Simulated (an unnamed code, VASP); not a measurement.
**As: VASP beside the unnamed code**

One calculation is typed for both programs; each brings its own data sets. How far apart do they land? The cell is taken from a series of runs on this material, whose earlier steps may have relaxed, scaled, displaced or heated it; both programs get it as it stands.

Main program and level: unnamed code; plane waves, with VASP 6.6.1 beside it; HSE06.

### 1. Set-up

The cell holds 4 atoms: 4 As. Cell: a = 4.175 Å, b = 3.758 Å, c = 28.000 Å, α = 90.0°, β = 90.0°, γ = 90.0°. Vacuum lies along c.

### 2. The unnamed code: G0W0 gap, HSE06

The unnamed code runs on its PAW soft_1 files.

Quasiparticle shifts depend on high empty states and on the cores, so they are the hardest test of two PAW sets.

Contents of input.yaml:

```yaml
crystal:
  lattice:
    - [4.1751185737, 0.0, 0.0]
    - [0.0, 3.7577730701, 0.0]
    - [0.0, 0.0, 28.0]
  atoms:
    - { symbol: As, position: [0.0515937423, 0.0, 0.5426571205] }
    - { symbol: As, position: [0.4484062577, 0.5, 0.5426571205] }
    - { symbol: As, position: [0.5515937423, 0.5, 0.4573428795] }
    - { symbol: As, position: [0.9484062577, 0.0, 0.4573428795] }
  periodic: [true, true, false]
kpoints:
  mp_grid: { grid: [2, 4, 1] }
hamiltonian:
  xc: hse06
  pseudopotentials: { kind: paw, paw: { folder: soft_1 } }
scf:
  occupations: { method: fixed }
gw:
  n_empty_bands: 498
  ecut_chi: 63
  qp_bands: [v2, c2]
  qp_kpoints: band_edges
  screening: { model: contour_deformation }
```

Command:

```bash
dft run input.yaml --threads 4 --pin off --max-ram 17510MiB --backend cpu --events-out ev --progress --plain --runs-dir out
```

Numbers of over 12 decimals in the logs are rounded to 6 here.

What it wrote:

```text
exact exchange: scf.exx.singularity resolves to wigner_seitz, which cuts the screened interaction at the faces of the exchange supercell's Wigner-Seitz cell, so that each pair interacts once, at the shortest of its separations (the periodic images that this leaves out come, for a point-like exchange hole, to about 0.012 eV on a filled level). The cut falls within the interaction's reach, and what an exchange supercel [...]
Engine: dft, aarch64-unknown-linux-gnu
Pseudopotentials: kind: paw
Pseudopotential: As, paw, valence charge 15, recommended cutoff 420 eV (normal), soft_1/As.paw
Functional definition: HSE06
  parameter a = 0.25
  parameter omega = 0.11/bohr
  exchange = pbe_x - a*pbe_x_sr(omega) + a*exact_x_sr(omega)
  correlation = pbe_c
davidson cushion auto → on  (no smearing: the cushion is to keep the highest requested band from converging to the state above it; pin scf.eigensolver.cushion to override)
Crystal: 4 atoms, lattice volume = 439.296 Å³
Basis set: ecut = 420 eV, 8597 PW (Γ)
Bands: 36, of which v1, the nominal top of the filled ones, is band 30 counted from 1 (29 counted from 0)
Symmetry: 8 space group operations
Space group: Pmna (ITA 53), of the structure as read, at distance tolerance 7.6e-5 Å
k-points: 6 of 8
Non-local potential: As, projectors of the file, l = 0: 2, l = 1: 2, l = 2: 3, l = 3: 1
PAW form: soft (Blöchl's): semilocal exchange-correlation on the pseudo side does not see the compensation charge
PAW frozen core: As, regenerated for the run's functional, and the local potential with it (the file was generated under x = pbe(κ = 0.804, μ = 0.219515), c = pbe(β = 0.066725))
PAW one-centre angular grid: As, 590 points (default); XC on 64 Gauss nodes
Initial density: superposition of atomic densities (neutral atoms: chi_scale 0, normalization atom)
Initial wavefunctions: pseudopotential atomic-orbital guess
Functional: x = pbe(κ = 0.804, μ = 0.219515), c = pbe(β = 0.066725), warm-up for x = pbe(κ = 0.804, μ = 0.219515) + 0.25 (exact − pbe) at short range (hse, ω = 0.207870 Å⁻¹), c = pbe(β = 0.066725); HSE06 as pw.x's `hse` composes it (authors' and Libxc's form: `xc: wpbeh`)
iter 1 solved again at ethr=6.41e-4 eV; its pass at ethr=1.00e-1 eV (dr2=3.85e-1 eV) is discarded
SCF iter   1: F=—  HF=-19424.409901 eV  |F-HF|=—  |Δ(HF+E_count)|=         —  Δρ=1.20e-2  dr2=5.80e-1  ethr=6.41e-4  ⟨swp⟩=6.7  Hψ=1361  notcnv=0
eigensolver tolerance schedule calibrated: the retry pair's looser diagonalisation under-reported the residual by θ = 0.34 (0.15/decade); ethr = c·dr2/N_el runs at the constant in force after the calibration composes with the one it found (an armed cap, an earlier calibration), c = 4.2e-2
preconditioner: auto → none  [insulator: Δε(μ)=0.656 eV  Ē_g=9.280 eV  n_scr=56 (ndim 8)  ℏωp=7.9 eV  f_vac=0.759]
SCF iter   2: F=—  HF=-19424.325156 eV  |F-HF|=—  |Δ(HF+E_count)|=   8.47e-2  Δρ=5.97e-3  dr2=1.22e-1  ethr=4.10e-4  ⟨swp⟩=4.0  Hψ=556  notcnv=0  defer=2
SCF iter   3: F=—  HF=-19424.327886 eV  |F-HF|=—  |Δ(HF+E_count)|=   2.73e-3  Δρ=2.18e-3  dr2=6.93e-2  ethr=8.61e-5  ⟨swp⟩=4.3  Hψ=640  notcnv=0  defer=3
iter 4 solved again at ethr=3.62e-7 eV; its pass at ethr=4.91e-5 eV (dr2=5.12e-4 eV) is discarded
SCF iter   4: F=—  HF=-19424.310376 eV  |F-HF|=—  |Δ(HF+E_count)|=   1.75e-2  Δρ=5.86e-4  dr2=5.33e-4  ethr=3.62e-7  ⟨swp⟩=5.0  Hψ=1430  notcnv=0  defer=1
SCF iter   5: F=—  HF=-19424.310436 eV  |F-HF|=—  |Δ(HF+E_count)|=   6.03e-5  Δρ=8.00e-5  dr2=3.89e-5  ethr=3.62e-7  ⟨swp⟩=4.2  Hψ=589  notcnv=0
SCF iter   6: F=-19424.310421 eV  HF=-19424.310422 eV  |F-HF|=1.33e-6  |Δ(HF+E_count)|=   1.39e-5  Δρ=2.80e-5  dr2=2.29e-6  ethr=2.75e-8  ⟨swp⟩=4.0  Hψ=842  notcnv=0
SCF 1 stopped early in 6 iterations: F = -19424.310421 eV  dr2 = 2.29e-6
  greatest PAW one-centre occupation: 0.999 electrons in one spin orbital (limit 2), on the As atom at site 3 (counted from 0), in its partial waves of l = 2
Initial density: handed on by an earlier stage of this run
[...]
Exchange kernel: α = 0.2500, screened, ω = 0.2079 Å⁻¹, Wigner–Seitz truncation, v(0) = 947.9282 eV·Å³, q-mesh 2×4×1, nearest image of the exchange supercell L = 8.35 Å, pair-density grid 20×18×120, without the augmentation charges, whose exchange is taken in its separable form by FFT convolution over the k-point mesh (sized by the pseudopotential files, 30×25×192 at the most), smooth part of the exact exchange by density-matrix convolution
Frozen-core exchange: fock
SCF iter   1: F=—  HF=-19428.794202 eV  |F-HF|=—  |Δ(HF+E_count)|=         —  Δρ=2.67e-3  dr2=1.27e-2  ethr=3.82e-8  ⟨swp⟩=14.3  Hψ=1415  notcnv=2
preconditioner: auto → none  [insulator: Δε(μ)=1.032 eV  Ē_g=10.339 eV  n_scr=56 (ndim 8)  ℏωp=7.9 eV  f_vac=0.771]
SCF iter   2: F=—  HF=-19428.768033 eV  |F-HF|=—  |Δ(HF+E_count)|=   2.62e-2  Δρ=9.15e-4  dr2=2.90e-3  ethr=3.82e-8  ⟨swp⟩=5.8  Hψ=1103  notcnv=0
SCF iter   3: F=—  HF=-19428.767511 eV  |F-HF|=—  |Δ(HF+E_count)|=   5.22e-4  Δρ=3.35e-4  dr2=1.65e-3  ethr=3.82e-8  ⟨swp⟩=4.5  Hψ=867  notcnv=0
SCF iter   4: F=—  HF=-19428.782682 eV  |F-HF|=—  |Δ(HF+E_count)|=   1.52e-2  Δρ=3.22e-4  dr2=2.90e-4  ethr=3.82e-8  ⟨swp⟩=5.7  Hψ=974  notcnv=0  defer=2
[...]
Frozen-core exchange: fock
SCF iter   1: F=—  HF=-19428.783748 eV  |F-HF|=—  |Δ(HF+E_count)|=         —  Δρ=3.83e-5  dr2=3.18e-6  ethr=1.72e-6  ⟨swp⟩=3.7  Hψ=499  notcnv=0
preconditioner: auto → none  [insulator: Δε(μ)=1.056 eV  Ē_g=10.353 eV  n_scr=56 (ndim 8)  ℏωp=7.9 eV  f_vac=0.771]
SCF iter   2: F=—  HF=-19428.783752 eV  |F-HF|=—  |Δ(HF+E_count)|=   3.01e-6  Δρ=1.16e-5  dr2=6.41e-7  ethr=4.77e-9  ⟨swp⟩=4.5  Hψ=909  notcnv=0  defer=2
SCF iter   3: F=—  HF=-19428.783753 eV  |F-HF|=—  |Δ(HF+E_count)|=   1.54e-6  Δρ=4.85e-6  dr2=6.99e-8  ethr=4.79e-10  ⟨swp⟩=4.5  Hψ=835  notcnv=0  defer=2
SCF iter   4: F=-19428.783753 eV  HF=-19428.783753 eV  |F-HF|=2.48e-8  |Δ(HF+E_count)|=   5.20e-8  Δρ=1.90e-6  dr2=1.69e-8  ethr=9.78e-11  ⟨swp⟩=3.2  Hψ=666  notcnv=0  defer=2
SCF 3 converged in 4 iterations: F = -19428.783753 eV  dr2 = 1.69e-8
  greatest PAW one-centre occupation: 0.999 electrons in one spin orbital (limit 2), on the As atom at site 2 (counted from 0), in its partial waves of l = 2
hybrid outer 2: dexx = +2.372e-6 eV, tail = 1.83e-7 eV, Δε = 4.85e-3 eV (about 2.77e-4 eV left of the loop's levels)
NSCF: frozen V_eff on 6 k-points
Exchange-term sweep: 0 of 6 (spin, k) points
Exchange-term sweep: 1 of 6 (spin, k) points
Exchange-term sweep: 2 of 6 (spin, k) points
Exchange-term sweep: 3 of 6 (spin, k) points
Exchange-term sweep: 4 of 6 (spin, k) points
Exchange-term sweep: 5 of 6 (spin, k) points
Exchange-term sweep: 6 of 6 (spin, k) points
G₀W₀ screening: q 1/6
[... further progress lines ...]
hybrid SCF converged: 2 outer / 10 inner (+6 warm-up), last move |dexx| = 2.37e-6 eV, tail = 1.83e-7 eV
Stability not checked: this state was not tested for a lower state beside it, because the functional holds exact exchange (a hybrid, or Hartree-Fock), whose exchange loop this test does not read (fock_operator; see scf.lower_state_search)
Free energy (F): -19428.783753 eV
Frozen-core exchange: fock
Harris-Foulkes:  -19428.783753 eV  (|F-HF|=2.48e-8)
Internal energy: -19428.783753 eV  (E = F + TS)
E sigma→0 (E₀):  -19428.783753 eV
Fermi energy:    -4.536994 eV
--- Per-component energies (eV) ---
  E_band       = -1977.995720
  E_kinetic    = 384.596838
  E_local      = -122628.701283  (includes V_loc(G=0)·N_el)
  E_nonlocal   = -1578.140181
  E_hartree    = 61378.884069
  E_xc         = -227.886886
  E_vxc        = -236.638148  (∫ρ·V_xc dr)
  E_exx        = -244.221336  (= α·E_x^exact, valence–valence)
  E_paw        = -7859.768270  (= ΣΔE_a)
  E_vpaw       = -188.438177  (= ΣTr[D̂ρ^β])
  E_aug_tail   = -0.000021  (compensation charges beyond the density's cutoff)
  E_ewald      = 51349.494264
  E_core_change = -3.040946  (= ΣΔE_core)
  E_smearing   = -0.000000  (= −TS)
  E_closure    = 0.000000  (closes the sum)
  Σ components = -19428.783753   (vs F -19428.783753, Δ=7.28e-12)
--- Band table (eV; the first three rows and the last of 6) ---
  k-point 0: bands = [... 26 lower, -8.5119, -6.6453, -6.4361, -4.5370, -3.4805, -2.0289]
  k-point 1: bands = [... 26 lower, -8.3992, -6.3640, -6.1749, -5.3956, -2.8527, -2.3909]
  k-point 2: bands = [... 26 lower, -6.7873, -6.7873, -6.4913, -6.4913, -2.6472, -2.6472]
  k-point 5: bands = [... 26 lower, -9.2345, -9.2345, -6.7337, -6.7337, -1.0612, -1.0612]
  the weakly bound empty levels are not read free of the cell's end (exact_exchange)
  guard bands above this table: 4 of the run's 36 bands. The solve was not asked for them (output.publish_guard_bands: true or output.eigenvalues: true publishes all)
--- G₀W₀: contour deformation, 7 samples at zero and on the imaginary axis and 1 off it, 8 q-points, 498 empty bands' worth ---
  eigenvalues of the whole cell's RPA ε∞ on this k-mesh (on a slab, of 1 + 4πα/V) = 1.1662, 2.6167, 3.9466; static W/v taken at q = 0 is 0.531519
  gw.qp_kpoints: band_edges: 5 of 6 stored k-points solved, in 1 pass; an edge of the gap read off the rows below is read off those points alone
    valence top: of the k-points left out ik 4 came nearest to being solved in a further pass, in band 29 (counted from 1, as in the quasiparticle table): it holds the edge there only if its correction is more favourable than any solved in that band by at least 1.879 eV; those differ by 0.035 eV
    conduction bottom: of the k-points left out ik 4 came nearest to being solved in a further pass, in band 31 (counted from 1, as in the quasiparticle table): it holds the edge there only if its correction is more favourable than any solved in that band by at least 2.420 eV; those differ by 0.214 eV
    ik  band        ε_KS         Σx   Σc(E_QP)       V_xc       Z   E_QP_lin       E_QP  E_QP is
     0    29     -6.4361   -16.1797     1.4476   -14.7239  0.7135    -6.4443    -6.4443  root
     0    30     -4.5370   -16.2474     1.1784   -15.0714  0.7210    -4.5346    -4.5346  root
     0    31     -3.4805    -6.8317    -2.9880    -9.9378  0.7434    -3.3616    -3.3625  root
     0    32     -2.0289    -7.2855    -3.6016   -11.0775  0.7282    -1.8360    -1.8386  root
     1    29     -6.1749   -15.3462     1.4829   -13.8230  0.7088    -6.2153    -6.2152  root
     1    30     -5.3956   -15.8983     1.3410   -14.5466  0.7169    -5.4063    -5.4063  root
     1    31     -2.8527    -6.8553    -3.0983   -10.0722  0.7410    -2.7333    -2.7342  root
     1    32     -2.3909    -9.2369    -3.4810   -13.0566  0.7224    -2.0424    -2.0523  root
     2    29     -6.4913   -15.3573     1.3992   -13.9427  0.7045    -6.5068    -6.5068  root
     2    30     -6.4913   -15.3573     1.3992   -13.9427  0.7045    -6.5068    -6.5068  root
     2    31     -2.6472    -9.2286    -3.1778   -12.6872  0.7229    -2.3602    -2.3665  root
     2    32     -2.6472    -9.2286    -3.1778   -12.6872  0.7229    -2.3602    -2.3665  root
     3    29     -5.1354   -14.6072     0.3821   -14.2196  0.7244    -5.1408    -5.1408  root
     3    30     -5.1354   -14.6072     0.3821   -14.2196  0.7244    -5.1408    -5.1408  root
     3    31     -2.5085   -11.0386    -2.7950   -14.1659  0.7248    -2.1673    -2.1762  root
     3    32     -2.5085   -11.0386    -2.7950   -14.1659  0.7248    -2.1673    -2.1762  root
     5    29     -6.7337   -15.5476     1.7123   -13.8137  0.7048    -6.7553    -6.7553  root
     5    30     -6.7337   -15.5476     1.7123   -13.8137  0.7048    -6.7553    -6.7553  root
     5    31     -1.0612    -7.6105    -3.5201   -11.3013  0.7271    -0.8888    -0.8905  root
     5    32     -1.0612    -7.6105    -3.5201   -11.3013  0.7271    -0.8888    -0.8905  root
```

Wall time 11 min (4 threads of Arm Neoverse V2, shared host); peak memory 4.6 GiB.

The column dr2 measures how far the density is from self-consistency, as an energy; F and HF (Harris–Foulkes) agree once it is small.

[end of part 1 of 2]

[Lines on the potential files, build, host, timing and source positions are cut from VASP's logs without a mark.]

[Logs are printed without paths, hosts, clocks, repeated set-up lines and the standing remarks that a program may print on its own settings, such as how far it seeks lower states.]

[Hosts, paths, dates, database ids (printed as entryN), source tags and the programs' standing remarks are cut or masked in the printed files.]

[VASP runs that did not converge can be left out without a line of their own.]
